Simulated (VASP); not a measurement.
CdTe (zinc blende): one (111) plane of a periodic stack of 12 atoms is slid along ⟨112⟩ by tilting the cell, in parts of the partial Burgers vector. The ends are relaxed; the steps between are rigid, which overstates the barrier, and the cut lies where the cell's boundary falls. All values below come from PBE GGA, VASP's PBE PAW potentials (set 64) (plane waves; VASP 6.6.1). Run with PREC = Normal, LREAL = Auto, 400 eV cut-off, 6×6×1 Γ-centred mesh, Gaussian smearing of 0.050 eV, potentials Cd Te.

Task: Give the fault energy along the slip, the stable stacking-fault energy and the barrier.

Result: The fault at full slip costs 18 mJ/m², and the rigid barrier is 1009 mJ/m², at 0.50 of the slip.
```json
[
 {"slip": "0.000", "γ (mJ/m²)": "0"},
 {"slip": "0.125", "γ (mJ/m²)": "181"},
 {"slip": "0.250", "γ (mJ/m²)": "539"},
 {"slip": "0.375", "γ (mJ/m²)": "870"},
 {"slip": "0.500", "γ (mJ/m²)": "1009"},
 {"slip": "0.625", "γ (mJ/m²)": "876"},
 {"slip": "0.750", "γ (mJ/m²)": "548"},
 {"slip": "0.875", "γ (mJ/m²)": "194"},
 {"slip": "1.000", "γ (mJ/m²)": "18"}
]
```

Runs of the series that failed, ran out of time, didn't relax or are held back are left out, and so is the opposite way of slip.

The cell is a supercell, built from CdTe (zinc blende).
